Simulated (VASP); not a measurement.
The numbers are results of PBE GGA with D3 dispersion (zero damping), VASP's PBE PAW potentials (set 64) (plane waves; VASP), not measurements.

VASP input:

KPOINTS:
```
Automatic mesh
0
Gamma
14 14 14
0 0 0
```

**INCAR**
```
SYSTEM = TaC
PREC = Accurate; ENCUT = 520; LREAL = .FALSE.
LASPH = .TRUE.
EDIFF = 1E-7; NELM = 100; ALGO = Normal
LMAXMIX = 6
ISMEAR = 1; SIGMA = 0.1
GGA = PE; IVDW = 11
ISIF = 2
LWAVE = .FALSE.; LCHARG = .FALSE.
```

File POSCAR:
```
TaC
1
    0.0000000000     2.2484609406     2.2484609406
    2.2484609406     0.0000000000     2.2484609406
    2.2484609406     2.2484609406     0.0000000000
Ta C
1 1
Direct
  0.0000000000   0.0000000000   0.0000000000
  0.5000000000   0.5000000000   0.5000000000
```

POTCAR, in this order: Ta_pv C (PBE.64 set). Program: vasp_std.

Output

File OSZICAR:
```
       N       E                     dE             d eps       ncg     rms          rms(c)
DAV:   1     0.799873683805E+02    0.79987E+02   -0.82757E+03  2296   0.133E+03
DAV:   2    -0.222459608312E+02   -0.10223E+03   -0.97902E+02  2625   0.321E+02
DAV:   3    -0.256374395016E+02   -0.33915E+01   -0.33324E+01  2921   0.524E+01
DAV:   4    -0.256852057406E+02   -0.47766E-01   -0.47504E-01  2699   0.592E+00
DAV:   5    -0.256860829518E+02   -0.87721E-03   -0.87675E-03  2924   0.628E-01    0.239E+01
DAV:   6    -0.222832210311E+02    0.34029E+01   -0.16757E+01  2497   0.320E+01    0.909E+00
DAV:   7    -0.222201337482E+02    0.63087E-01   -0.36828E-01  2568   0.533E+00    0.565E+00
DAV:   8    -0.221955745564E+02    0.24559E-01   -0.77773E-02  2464   0.271E+00    0.426E-01
DAV:   9    -0.221942198238E+02    0.13547E-02   -0.12377E-02  2617   0.726E-01    0.221E-01
DAV:  10    -0.221939359107E+02    0.28391E-03   -0.20387E-03  2583   0.401E-01    0.322E-02
DAV:  11    -0.221939196265E+02    0.16284E-04   -0.74647E-05  2688   0.930E-02    0.188E-02
DAV:  12    -0.221939172906E+02    0.23360E-05   -0.87675E-06  2744   0.304E-02    0.880E-03
DAV:  13    -0.221939169914E+02    0.29920E-06   -0.37974E-07  2508   0.762E-03    0.791E-04
DAV:  14    -0.221939169816E+02    0.98128E-08   -0.17520E-08  1252   0.122E-03
   1 F= -.22875196E+02 E0= -.22875002E+02  d E =-.582284E-03
```

File OUTCAR:
```
------------------------ aborting loop because EDIFF is reached ----------------------------------------
 Edisp (eV)   -0.68128
  FORCE on cell =-STRESS in cart. coord.  units (eV):
  Direction    XX          YY          ZZ          XY          YZ          ZX
  --------------------------------------------------------------------------------------
  Total      -1.32559    -1.32559    -1.32559     0.00000    -0.00000     0.00000
  in kB     -93.41852   -93.41852   -93.41852     0.00000    -0.00000     0.00000
  external pressure =      -93.42 kB  Pullay stress =        0.00 kB
  volume of cell :       22.73
      direct lattice vectors                 reciprocal lattice vectors
     0.000000000  2.248460941  2.248460941    -0.222374332  0.222374332  0.222374332
     2.248460941  0.000000000  2.248460941     0.222374332 -0.222374332  0.222374332
     2.248460941  2.248460941  0.000000000     0.222374332  0.222374332 -0.222374332
  FREE ENERGIE OF THE ION-ELECTRON SYSTEM (eV)
  ---------------------------------------------------
  free  energy   TOTEN  =       -22.8751956375 eV

  energy  without entropy=      -22.8746133539  energy(sigma->0) =      -22.87500154
```
(Selected blocks of OUTCAR.)

### OUTCAR
```
 val. band max:        8.1938811805   @ k =  -0.2143   0.1429   0.0000

 cond. band min:       8.2362581084   @ k =   0.1429   0.0714   0.0000


 Fermi energy:         8.2076981632

 k-point     1 :       0.0000    0.0000    0.0000
  band No.  band energies     occupation
      1     -27.0299      2.00000
      2     -27.0299      2.00000
      3     -27.0299      2.00000
      4      -6.5123      2.00000
      5       6.8344      2.00000
      6       6.8344      2.00000
      7       6.8344      2.00000
      8       7.6431      2.00000
      9       7.6431      2.00000
     10       7.6431      2.00000
     11       8.7406     -0.00000

 k-point     2 :       0.0714    0.0000    0.0000
  band No.  band energies     occupation
      1     -27.0635      2.00000
      2     -27.0333      2.00000
      3     -27.0333      2.00000
      4      -6.3739      2.00000
      5       6.1039      2.00000
      6       6.4684      2.00000
      7       6.4684      2.00000
      8       7.2950      2.00000
      9       7.2950      2.00000
     10       8.0662      2.06243
     11       9.7312     -0.00000

 k-point     3 :       0.1429    0.0000    0.0000
  band No.  band energies     occupation
      1     -27.1565      2.00000
      2     -27.0429      2.00000
      3     -27.0429      2.00000
      4      -5.9724      2.00000
      5       4.9025      2.00000
      6       5.4622      2.00000
      7       5.4622      2.00000
      8       7.5830      2.00000
      9       7.5830      2.00000
     10       8.5024     -0.00025
     11      11.2601      0.00000

 k-point     4 :       0.2143    0.0000    0.0000
  band No.  band energies     occupation
      1     -27.2880      2.00000
      2     -27.0567      2.00000
      3     -27.0567      2.00000
      4      -5.3455      2.00000
      5       3.6154      2.00000
      6       4.5270      2.00000
      7       4.5270      2.00000
      8       8.1696      1.59612
      9       8.1696      1.59612
...
```

Unless said otherwise, spin-orbit coupling is left out, though it shifts the bands of the heavy elements here.

The compound is TaC in the rock salt structure. This cell is one point of a volume scan, at 1.03 of the reference volume. The electron count is odd and the run is not spin-polarised, which forces a metal.
